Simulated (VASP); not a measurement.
Output of a VASP run:

File OSZICAR:
```
       N       E                     dE             d eps       ncg     rms          rms(c)
DAV:   1     0.222591453419E+03    0.22259E+03   -0.10419E+04  1268   0.112E+03
DAV:   2     0.172130339851E+02   -0.20538E+03   -0.20086E+03  1516   0.303E+02
DAV:   3    -0.114034134304E+01   -0.18353E+02   -0.18102E+02  1558   0.991E+01
DAV:   4    -0.173333924600E+01   -0.59300E+00   -0.59239E+00  1706   0.231E+01
DAV:   5    -0.174312113163E+01   -0.97819E-02   -0.97811E-02  1562   0.240E+00    0.320E+00
RMM:   6    -0.151258113179E+01    0.23054E+00   -0.30254E-01  1262   0.314E+00    0.205E+00
RMM:   7    -0.150969792740E+01    0.28832E-02   -0.19164E-01  1324   0.228E+00    0.975E-01
RMM:   8    -0.151144662991E+01   -0.17487E-02   -0.18027E-02  1336   0.171E+00    0.108E-01
RMM:   9    -0.151086209822E+01    0.58453E-03   -0.61066E-03  1379   0.676E-01    0.840E-02
RMM:  10    -0.151096445733E+01   -0.10236E-03   -0.10308E-03  1541   0.302E-01    0.481E-02
RMM:  11    -0.151096131176E+01    0.31456E-05   -0.19532E-04  1292   0.112E-01    0.976E-03
RMM:  12    -0.151096608630E+01   -0.47745E-05   -0.46876E-05  1008   0.635E-02
   1 F= -.15109661E+01 E0= -.15109661E+01  d E =-.151097E+01
       N       E                     dE             d eps       ncg     rms          rms(c)
DAV:   1    -0.151109513279E+01   -0.13382E-03   -0.66714E-03  1332   0.342E-01    0.268E-02
RMM:   2    -0.151111809672E+01   -0.22964E-04   -0.25754E-04  1175   0.968E-02    0.476E-03
RMM:   3    -0.151112081184E+01   -0.27151E-05   -0.41257E-05  1055   0.538E-02    0.759E-03
RMM:   4    -0.151112014902E+01    0.66283E-06   -0.72652E-06   720   0.280E-02
   2 F= -.15111201E+01 E0= -.15111201E+01  d E =-.154063E-03
       N       E                     dE             d eps       ncg     rms          rms(c)
DAV:   1    -0.151115346682E+01   -0.32655E-04   -0.60003E-02  1284   0.999E-01    0.807E-02
RMM:   2    -0.151136079359E+01   -0.20733E-03   -0.23191E-03  1232   0.278E-01    0.139E-02
RMM:   3    -0.151138093388E+01   -0.20140E-04   -0.28551E-04  1313   0.134E-01    0.238E-02
RMM:   4    -0.151137944060E+01    0.14933E-05   -0.38756E-05  1019   0.560E-02
   3 F= -.15113794E+01 E0= -.15113794E+01  d E =-.413354E-03
```

OUTCAR:
```
------------------------ aborting loop because EDIFF is reached ----------------------------------------
  FORCE on cell =-STRESS in cart. coord.  units (eV):
  Direction    XX          YY          ZZ          XY          YZ          ZX
  --------------------------------------------------------------------------------------
  Total       -0.0532440     -0.0532440     -0.0392565     -0.0000000      0.0000000      0.0000000
  in kB       -0.6601615     -0.6601616     -0.4867329     -0.0000000      0.0000000      0.0000000
  external PRESSURE =      -0.6023520 kB  Pullay stress =       0.0000000 kB
  volume of cell :      129.22
      direct lattice vectors                 reciprocal lattice vectors
     4.599830236  0.000000000  0.000000000     0.217399328  0.125515555  0.000000000
    -2.299915118  3.983570000  0.000000000     0.000000000  0.251031110  0.000000000
     0.000000000  0.000000000  7.052074887     0.000000000  0.000000000  0.141802238
  FREE ENERGIE OF THE ION-ELECTRON SYSTEM (eV)
  ---------------------------------------------------
  free  energy   TOTEN  =        -1.5113794406 eV

  energy  without entropy=       -1.5113794406  energy(sigma->0) =       -1.51137944

 reached required accuracy - stopping structural energy minimisation
```
(Selected blocks of OUTCAR.)

File POSCAR:
```
PbI2
1
    4.5998302362     0.0000000000     0.0000000000
   -2.2999151180     3.9835700005     0.0000000000
    0.0000000000     0.0000000000     7.0520748869
Pb I
1 2
Direct
  0.0000000000   0.0000000000   0.0000000000
  0.3333330000   0.6666670000   0.2680000000
  0.6666670000   0.3333330000   0.7320000000
```

Q: Reconstruct the remaining input files.

A: This is not unique; one that fits is the input of the run itself, optB88-vdW, plane waves, VASP's PBE PAW potentials (set 64).

INCAR:
```
ISMEAR  =  0   ! Gaussian
ALGO  =  Fast
LASPH  =  T   ! aspherical one-centre terms
SYSTEM  =  PbI2
ENCUT  =  400   ! plane-wave cut-off (eV)
ISIF  =  2
EDIFF  =  1E-5   ! SCF stop (eV)
LCHARG  =  F
AGGAC  =  0.0
IBRION  =  2
EDIFFG  =  -0.03   ! ionic stop
NSW  =  20   ! most ionic steps
LMAXMIX  =  4   ! l cut-off of mixed one-centre charges
PARAM2  =  0.22
PREC  =  Normal
NELM  =  100   ! most electronic steps
LREAL  =  F
NELMIN  =  4
SIGMA  =  0.05   ! width (eV)
LWAVE  =  F
PARAM1  =  0.1833333333
LUSE_VDW  =  T
GGA  =  BO
```

File KPOINTS:
```
Automatic mesh
0
Gamma
8 8 4
0 0 0
```

POTCAR, in this order: Pb_d I (PBE.64 set). Program: vasp_std.

The compound is PbI2 in the 1T layered structure. This run relaxes the ions in a fixed cell. Symmetry was kept, so distortions that lower it aren't found.
